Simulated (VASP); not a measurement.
# AlSi24H6 in VASP: a series of runs

AlSi24H6 is run at these levels: PBE; tasks: single point.

Program: VASP 6.6.1. These are calculated values, not measurements. Logs are shortened: lines on timing, memory, paths and dates and some standing lists are left out, and cuts for length are marked.

### Step 1. The cell of the first run

The cell holds a slab with vacuum, 31 atoms: a = 11.519 Å, b = 7.679 Å, c = 17.419 Å, α = 90.00°, β = 90.00°, γ = 60.00°.

### Step 2. Single point, PBE, collinear spin

File INCAR:

```
PREC = Accurate ; ENCUT = 400
EDIFF = 1E-6 ; ISMEAR = -1
SIGMA = 0.05 ; LREAL = Auto
LASPH = True ; NELM = 200
ALGO = Normal ; ISIF = 2
LWAVE = False ; LCHARG = True
ISPIN = 2 ; MAGMOM = 0 0 0 0 0 0 0 0 0 0 0 0 0 0 0 0 0 0 0 0 0 0 0 0 0 0 0 0 0 0 1
LORBIT = 11 ; GGA = PE
LELF = True ; LVHAR = True
NBANDS = 78 ; GGA_COMPAT = False
NELMDL = -8
```

File KPOINTS:

```
regular mesh
0
Gamma
  1 2 1
```

File POSCAR:

```
AlSi24H6
1.0
   11.5187690000      0.0000000000      0.0000000000
    3.8395900000      6.6503650000      0.0000000000
    0.0000000000      0.0000000000     17.4187650000
H Si Al
6 24 1
Direct
    0.1111111000      0.1666667000      0.0574094000
    0.4444444000      0.1666667000      0.0574094000
    0.7777778000      0.1666667000      0.0574094000
    0.1111111000      0.6666667000      0.0574094000
    0.4444444000      0.6666667000      0.0574094000
    0.7777778000      0.6666667000      0.0574094000
    0.1111111000      0.1666667000      0.1435234000
    0.4444444000      0.1666667000      0.1435234000
    0.7777778000      0.1666667000      0.1435234000
    0.1111111000      0.6666667000      0.1435234000
    0.4444444000      0.6666667000      0.1435234000
    0.7777778000      0.6666667000      0.1435234000
   -0.1110936726      0.3332762793      0.1870040079
    0.2220217280      0.3335367836      0.1848508498
    0.5554411984      0.3338379293      0.1847862875
   -0.1125105666      0.8342683611      0.1894826214
    0.2232074338      0.8322958696      0.1918043208
    0.5554486873      0.8332470939      0.1844781434
   -0.1109799598      0.3327220085      0.3232338746
    0.2247628976      0.3297160264      0.3187249759
    0.5551314044      0.3322616723      0.3185697534
   -0.1136981817      0.8334340995      0.3275724275
    0.2249791559      0.8283397942      0.3318869680
    0.5522357296      0.8395880674      0.3182072505
   -0.0016635299      0.0006152909      0.3666497232
    0.3352568583      0.0037066523      0.3715235752
    0.6606177804      0.0051054032      0.3699513785
    0.0035084461      0.4958218268      0.3625241648
    0.3377364337      0.4873243662      0.3713434687
    0.6633715898      0.5043444287      0.3589821467
    0.4460352953      0.1623022020      0.4460865044
```

Potentials or basis: VASP PAW PBE potentials, release 64 (H, Si, Al).

The run is started by

```console
$ cat potpaw_PBE.64/H/POTCAR potpaw_PBE.64/Si/POTCAR potpaw_PBE.64/Al/POTCAR > POTCAR
$ mpirun -np 1 vasp_std > vasp.out
```

OUTCAR:

```text
PREC = Accurate
   ENCUT = 400
   EDIFF = 1E-6
   ISMEAR = -1
   LREAL = Auto
   LASPH = True
   NELM = 200
   ISIF = 2
   ISPIN = 2
   LORBIT = 11
   GGA = PE
   NELMDL = -8

 ion  position               nearest neighbor table
   1  0.111  0.167  0.057-   7 1.50
   2  0.444  0.167  0.057-   8 1.50
   3  0.778  0.167  0.057-   9 1.50
   4  0.111  0.667  0.057-  10 1.50
   5  0.444  0.667  0.057-  11 1.50
   6  0.778  0.667  0.057-  12 1.50
   7  0.111  0.167  0.144-   1 1.50  14 2.33  13 2.34  17 2.38
   8  0.444  0.167  0.144-   2 1.50  18 2.33  15 2.33  14 2.33
   9  0.778  0.167  0.144-   3 1.50  15 2.33  13 2.34  16 2.35
  10  0.111  0.667  0.144-   4 1.50  14 2.33  16 2.37  17 2.37
  11  0.444  0.667  0.144-   5 1.50  18 2.33  15 2.33  17 2.36
  12  0.778  0.667  0.144-   6 1.50  18 2.33  13 2.34  16 2.35
  13  0.889  0.333  0.187-   9 2.34   7 2.34  12 2.34  19 2.37
  14  0.222  0.334  0.185-  10 2.33   7 2.33  20 2.33   8 2.33
  15  0.555  0.334  0.185-  11 2.33  21 2.33   9 2.33   8 2.33
  16  0.887  0.834  0.189-  12 2.35   9 2.35  10 2.37  22 2.41
  17  0.223  0.832  0.192-  11 2.36  10 2.37   7 2.38  23 2.44
  18  0.555  0.833  0.184-  11 2.33   8 2.33  12 2.33  24 2.33
  19  0.889  0.333  0.323-  28 2.33  25 2.33  30 2.34  13 2.37
  20  0.225  0.330  0.319-  14 2.33  28 2.34  26 2.36  29 2.36  31 3.13
  21  0.555  0.332  0.319-  15 2.33  30 2.33  27 2.35  29 2.36  31 3.14
  22  0.886  0.833  0.328-  28 2.33  25 2.33  27 2.37  16 2.41
  23  0.225  0.828  0.332-  25 2.34  26 2.37  29 2.37  17 2.44
  24  0.552  0.840  0.318-  18 2.33  30 2.34  26 2.36  27 2.36  31 3.09
  25  0.998  0.001  0.367-  22 2.33  19 2.33  23 2.34
  26  0.335  0.004  0.372-  20 2.36  24 2.36  23 2.37  31 2.52
  27  0.661  0.005  0.370-  21 2.35  24 2.36  22 2.37  31 2.52
  28  0.004  0.496  0.363-  22 2.33  19 2.33  20 2.34
  29  0.338  0.487  0.371-  21 2.36  20 2.36  23 2.37  31 2.52
  30  0.663  0.504  0.359-  21 2.33  19 2.34  24 2.34
  31  0.446  0.162  0.446-  27 2.52  26 2.52  29 2.52  24 3.09  20 3.13  21 3.14

  LATTYP: Found a simple monoclinic cell.
 ALAT       =     7.6791800344
 B/A-ratio  =     2.2683105386
 C/A-ratio  =     1.3228755546
 COS(beta)  =    -0.1889823052

  Lattice vectors:

 A1 = (   3.8395900000,   6.6503650000,   0.0000000000)
 A2 = (   0.0000000000,   0.0000000000,  17.4187650000)
 A3 = (   7.6791790000,  -6.6503650000,   0.0000000000)

Analysis of symmetry for initial positions (statically):
=====================================================================
 Subroutine PRICEL returns:
 Original cell was already a primitive cell.

 Routine SETGRP: Setting up the symmetry group for a
 simple monoclinic supercell.

 Subroutine GETGRP returns: Found  1 space group operations
 (whereof  1 operations were pure point group operations)
 out of a pool of  4 trial point group operations.

The static configuration has the point symmetry C_1 .

Analysis of symmetry for dynamics (positions and initial velocities):
=====================================================================
 Subroutine PRICEL returns:
 Original cell was already a primitive cell.

 Routine SETGRP: Setting up the symmetry group for a
 simple monoclinic supercell.

 Subroutine GETGRP returns: Found  1 space group operations
 (whereof  1 operations were pure point group operations)
 out of a pool of  4 trial point group operations.

The dynamic configuration has the point symmetry C_1 .

Analysis of structural, dynamic, and magnetic symmetry:
=====================================================================
 Subroutine PRICEL returns:
 Original cell was already a primitive cell.

 Routine SETGRP: Setting up the symmetry group for a
 simple monoclinic supercell.

 Subroutine GETGRP returns: Found  1 space group operations
 (whereof  1 operations were pure point group operations)
 out of a pool of  4 trial point group operations.

The overall configuration has the point symmetry C_1 .

 Subroutine INISYM returns: Found  1 space group operations
 (whereof  1 operations are pure point group operations),
 and found     1 'primitive' translations

----------------------------------------------------------------------------------------

                                     Primitive cell

  volume of cell :    1334.3474

  direct lattice vectors                    reciprocal lattice vectors
    11.518769000  0.000000000  0.000000000     0.086814832 -0.050122567  0.000000000
     3.839590000  6.650365000  0.000000000     0.000000000  0.150367687  0.000000000
     0.000000000  0.000000000 17.418765000     0.000000000  0.000000000  0.057409351

  length of vectors
[... 93 lines left out ...]
 Found      2 irreducible k-points:

 Following reciprocal coordinates:
            Coordinates               Weight
  0.000000  0.000000  0.000000      1.000000
  0.000000  0.500000  0.000000      1.000000
[... 37 lines left out ...]
     AMIX     =   0.40;   BMIX     =  1.00
     AMIX_MAG =   1.60;   BMIX_MAG =  1.00
  volume/ion in A,a.u.               =      43.04       290.47
  Fermi-wavevector in a.u.,A,eV,Ry     =   0.701533  1.325706  6.696093  0.492149
  Thomas-Fermi vector in A             =   1.785986
   LORBIT       =     11    0 simple, 1 ext, 2 COOP (PROOUT), +10 PAW based schemes
   GGA     = PE    functional components
   LHFCALC =     F    Hartree Fock is set to
   AEXX    =    0.0000 exact exchange contribution
   IVDW    =     0    specifies the selected vdW correction
   LEPSILON=     F    determine dielectric tensor
   LRPA    =     F    only Hartree local field effects (RPA)
 spin polarized calculation
  energy-cutoff  :      400.00
  volume of cell :     1334.35
 maximum number of plane-waves:     24299
 NGX is ok and might be reduce to    80
   NGX = 37   NGY = 25   NGZ = 57

 number of electron     104.9999998 magnetization       0.9985991

 Free energy of the ion-electron system (eV)
  ---------------------------------------------------
  ext. energy  EPLUGINS =         0.00000000
  ---------------------------------------------------
  free energy    TOTEN  =      -145.42530678 eV

  energy without entropy =     -145.42346571  energy(sigma->0) =     -145.42438625

 E-fermi :  -0.4522     XC(G=0):  -4.5055

 val. band max:       -0.7728010750   @ k =   0.0000   0.5000   0.0000
 cond. band min:      -0.1458631762   @ k =   0.0000   0.0000   0.0000
 fundamental gap:      0.6269378988
 Fermi energy:        -0.4521601639

 spin component 1

 k-point     1 :       0.0000    0.0000    0.0000
  band No.  band energies     occupation
      1     -12.0751      1.00000
      2     -11.0270      1.00000
      3     -10.8384      1.00000
      4     -10.7868      1.00000
      5     -10.0124      1.00000
      6      -9.9906      1.00000
[... 123 lines left out ...]
     63       1.9672      0.00000
     64       2.1426      0.00000
 Fermi energy:        -0.4521601639

 spin component 2

 k-point     1 :       0.0000    0.0000    0.0000
  band No.  band energies     occupation
      1     -12.0434      1.00000
      2     -11.0090      1.00000
      3     -10.8164      1.00000
      4     -10.7514      1.00000
      5     -10.0145      1.00000
      6      -9.9712      1.00000
[... 123 lines left out ...]
     63       1.9906      0.00000
     64       2.1799      0.00000
 [bands above 64 left out]

------------------------ aborting loop because EDIFF is reached ----------------------------------------

  FORCE on cell =-STRESS in cart. coord.  units (eV):
  Direction    XX          YY          ZZ          XY          YZ          ZX
  --------------------------------------------------------------------------------------
  -------------------------------------------------------------------------------------
  Total       11.9270694      1.8513286      0.0764048      1.0644480     -0.0523933     -0.0014780
  in kB       14.3210684      2.2229269      0.0917408      1.2781038     -0.0629097     -0.0017747
  external PRESSURE =       5.5452454 kB  Pullay stress =       0.0000000 kB

 VOLUME and BASIS-vectors are now :
 -----------------------------------------------------------------------------
  energy-cutoff  :      400.00
  volume of cell :     1334.35
      direct lattice vectors                 reciprocal lattice vectors
    11.518769000  0.000000000  0.000000000     0.086814832 -0.050122567  0.000000000
     3.839590000  6.650365000  0.000000000     0.000000000  0.150367687  0.000000000
     0.000000000  0.000000000 17.418765000     0.000000000  0.000000000  0.057409351

 POSITION                                       TOTAL-FORCE (eV/Angst)
 -----------------------------------------------------------------------------------
      1.91979      1.10839      1.00000        -0.033233     -0.107520     -0.068745
      5.75938      1.10839      1.00000         0.002260      0.021060     -0.118471
      9.59897      1.10839      1.00000         0.042148     -0.044881     -0.084491
      3.83959      4.43358      1.00000         0.021688      0.142806     -0.036037
      7.67918      4.43358      1.00000        -0.093867      0.063258     -0.091769
     11.51877      4.43358      1.00000         0.071522     -0.003670     -0.074944
[... 23 lines left out ...]
      9.57770      3.35407      6.25303         0.015728      0.033548     -0.025163
      5.76095      1.07937      7.77028        -0.001206     -0.007458     -0.005518
 -----------------------------------------------------------------------------------
    total drift:                                0.001327     -0.001718     -0.004311

  FREE ENERGIE OF THE ION-ELECTRON SYSTEM (eV)
  ---------------------------------------------------
  free  energy   TOTEN  =      -145.4253067825 eV

  energy  without entropy=     -145.4234657094  energy(sigma->0) =     -145.42438625

 total charge

# of ion       s       p       d       tot
------------------------------------------
    1        0.559   0.013   0.000   0.572
    2        0.561   0.013   0.000   0.574
    3        0.560   0.013   0.000   0.573
    4        0.557   0.013   0.000   0.571
    5        0.560   0.013   0.000   0.573
    6        0.560   0.013   0.000   0.573
[... 23 lines left out ...]
   30        0.774   0.887   0.000   1.661
   31        0.492   0.262   0.000   0.755
--------------------------------------------------
tot         21.754  23.025   0.000  44.779

 magnetization (x)

# of ion       s       p       d       tot
------------------------------------------
    1        0.001   0.000   0.000   0.001
    2        0.005   0.000   0.000   0.006
    3        0.003   0.000   0.000   0.003
    4       -0.000   0.000   0.000  -0.000
    5       -0.000  -0.000   0.000  -0.000
    6       -0.001  -0.000   0.000  -0.001
[... 23 lines left out ...]
   30        0.027   0.199   0.000   0.226
   31       -0.000   0.003   0.000   0.003
--------------------------------------------------
tot          0.052   0.269   0.000   0.320
```

It took 13 min on 1 thread of Intel Xeon 6975P-C (Granite Rapids), shared host; peak memory 1.4 GiB.

Results:

```yaml
Free_energy: -145.4253 eV
Largest_force: 0.458 eV/Å
Band_gap_on_the_k_mesh: 0.63 eV (least direct gap 0.66 eV)
Net_moment: 1.00 μB per cell
Site_moments: H +0.00, +0.01, -0.00 (each value once); Si +0.01, +0.02, +0.00, -0.01, -0.02, -0.00, -0.23, +0.23 (each value once); Al +0.00 μB
Valence_electrons_inside_the_program's_atomic_spheres: H 0.57; Si 1.71, 1.72, 1.70, 1.68, 1.67, 1.69, 1.64, 1.66 (each value once); Al 0.76
```

Forces on the atoms (eV/Å):
```
H   -0.033 -0.108 -0.069
H    0.002  0.021 -0.118
H    0.042 -0.045 -0.084
H    0.022  0.143 -0.036
H   -0.094  0.063 -0.092
H    0.072 -0.004 -0.075
Si  -0.048 -0.218  0.224
Si   0.006  0.006 -0.265
Si   0.051 -0.067  0.054
Si   0.037  0.170  0.423
Si  -0.110  0.042 -0.013
Si   0.057  0.001  0.063
Si  -0.028 -0.013  0.013
Si   0.006 -0.007  0.004
Si  -0.006  0.003  0.008
Si   0.020 -0.008  0.015
Si   0.006 -0.004  0.010
Si  -0.004  0.004  0.010
Si  -0.003 -0.004  0.048
Si  -0.002 -0.002 -0.004
Si  -0.001  0.005 -0.006
Si   0.005 -0.007  0.002
Si  -0.004  0.002 -0.020
Si  -0.005 -0.005 -0.011
Si   0.017  0.003 -0.028
Si   0.005  0.002 -0.002
Si  -0.004 -0.003  0.002
Si  -0.021  0.009 -0.017
Si   0.003 -0.006 -0.007
Si   0.016  0.034 -0.025
Al  -0.001 -0.007 -0.006
```

Caveat: the k points lie up to 0.57 Å⁻¹ apart.

### Step 3. Single point, PBE, collinear spin

File INCAR:

```
PREC     = Accurate       # precision mode
ENCUT    = 400            # plane-wave cutoff, eV
EDIFF    = 1E-6           # SCF threshold, eV
ISMEAR   = -1             # smearing method
SIGMA    = 0.05           # smearing width, eV
LREAL    = Auto         
LASPH    = T              # aspherical terms in the spheres
NELM     = 200            # most SCF steps
ALGO     = Normal         # electronic algorithm
ISIF     = 2              # what is computed and relaxed
LWAVE    = F              # write WAVECAR
LCHARG   = F              # write CHGCAR
ISPIN    = 2              # spin polarisation
MAGMOM   = 0 0 0 0 0 0 0 0 0 0 0 0 0 0 0 0 0 0 0 0 0 0 0 0 0 0 0 0 0 0 1 # initial moments
LORBIT   = 11             # projections on sites
GGA      = PE             # functional
NBANDS   = 78             # bands
GGA_COMPAT= F            
NELMDL   = -8
```

File KPOINTS:

```
Automatic mesh
0
Gamma
  1 2 1
```

File POSCAR:

```
AlSi24H6
1.0
   11.5187690000      0.0000000000      0.0000000000
    3.8395900000      6.6503650000      0.0000000000
    0.0000000000      0.0000000000     17.4187650000
H Si Al
6 24 1
Direct
    0.1111111200      0.1666666600      0.0574093500
    0.4444444600      0.1666666600      0.0574093500
    0.7777778100      0.1666666600      0.0574093500
    0.1111111200      0.6666666300      0.0574093500
    0.4444444600      0.6666666300      0.0574093500
    0.7777778100      0.6666666300      0.0574093500
    0.1111111200      0.1666666600      0.1435233800
    0.4444444600      0.1666666600      0.1435233800
    0.7777778100      0.1666666600      0.1435233800
    0.1111111200      0.6666666300      0.1435233800
    0.4444444600      0.6666666300      0.1435233800
    0.7777778100      0.6666666300      0.1435233800
   -0.1112870144      0.3333027347      0.1844630039
    0.2208456488      0.3342292719      0.1895256252
    0.5565310657      0.3323301392      0.1918197734
   -0.1112265468      0.8338403089      0.1848135754
    0.2222235602      0.8333043213      0.1869792903
    0.5553220528      0.8335759867      0.1848154701
   -0.1147472950      0.3402148100      0.3181901538
    0.2196445375      0.3332389751      0.3275936620
    0.5582164210      0.3284376710      0.3319380906
   -0.1113936649      0.8322172811      0.3185998472
    0.2224538871      0.8329061133      0.3232239053
    0.5585816790      0.8293925211      0.3186765596
   -0.0033373520      0.0047850493      0.3588632147
    0.3372434226     -0.0043586851      0.3624884621
    0.6712375715     -0.0125609124      0.3714633495
   -0.0059729919      0.5051027070      0.3700080837
    0.3314963222      0.5008264016      0.3666379840
    0.6684159226      0.5037168040      0.3717346632
    0.7793480844     -0.3376345531      0.4462892036
```

Potentials or basis: VASP PAW PBE potentials, release 64 (H, Si, Al).

The run is started by

```console
$ cat potpaw_PBE.64/H/POTCAR potpaw_PBE.64/Si/POTCAR potpaw_PBE.64/Al/POTCAR > POTCAR
$ mpirun -np 1 vasp_std > vasp.out
```

Run time: 12 min. Hardware: 1 thread of Intel Xeon 6975P-C (Granite Rapids), shared host; peak memory 1.4 GiB.

The run converged. Its results:

| Quantity | Value |
| --- | --- |
| Free energy | -145.4252 eV |
| Largest force | 0.461 eV/Å |
| Band gap on the k mesh | 0.63 eV (least direct gap 0.66 eV) |
| Net moment | 1.00 μB per cell |
| Site moments | H -0.00, +0.00, +0.01 (each value once); Si -0.02, +0.00, -0.01, +0.02, +0.01, -0.00, +0.23, -0.23 (each value once); Al +0.00 μB |
| Valence electrons inside the program's atomic spheres | H 0.57; Si 1.72, 1.70, 1.71, 1.68, 1.67, 1.69, 1.64, 1.66 (each value once); Al 0.75 |

Forces on the atoms (eV/Å):
```
H    0.071 -0.003 -0.075
H    0.021  0.143 -0.036
H   -0.094  0.063 -0.092
H    0.042 -0.046 -0.084
H   -0.032 -0.108 -0.069
H    0.004  0.022 -0.119
Si   0.055  0.005  0.065
Si   0.038  0.175  0.425
Si  -0.113  0.041 -0.010
Si   0.050 -0.070  0.057
Si  -0.054 -0.217  0.223
Si   0.005  0.011 -0.271
Si   0.003  0.005  0.013
Si   0.016 -0.004  0.009
Si   0.006 -0.007  0.011
Si  -0.007  0.001  0.008
Si  -0.025 -0.014  0.019
Si   0.015 -0.013  0.004
Si  -0.003 -0.022 -0.002
Si   0.018 -0.002  0.003
Si  -0.012  0.002 -0.023
Si   0.006  0.016  0.003
Si  -0.007  0.001  0.047
Si  -0.015  0.012  0.009
Si   0.021  0.029 -0.028
Si  -0.026  0.005 -0.019
Si   0.000 -0.018 -0.014
Si  -0.023  0.005  0.004
Si   0.016 -0.006 -0.029
Si   0.023  0.007 -0.007
Al   0.001 -0.010 -0.023
```

Levels at points of the mesh, in eV from the valence-band top:
Spin up:
| k point | band 50 | band 51 | band 52 | band 53 | band 54 | band 55 | band 56 | band 57 |
| --- | --- | --- | --- | --- | --- | --- | --- | --- |
| (0.00, 0.00, 0.00) | -0.25 | -0.15 | -0.07 | -0.05 | 0.65 | 0.95 | 1.22 | 1.53 |
| (0.00, 0.50, 0.00) | -0.65 | -0.60 | -0.12 | 0.00 | 0.75 | 1.09 | 1.55 | 1.91 |
Spin down:
```csv
k point,band 49,band 50,band 51,band 52,band 53,band 54,band 55,band 56
"(0.00, 0.00, 0.00)",-0.59,-0.25,-0.05,-0.03,0.63,0.68,1.03,1.27
"(0.00, 0.50, 0.00)",-0.79,-0.64,-0.53,-0.13,0.74,0.84,1.14,1.60
```

Caveat: the k points lie up to 0.57 Å⁻¹ apart.
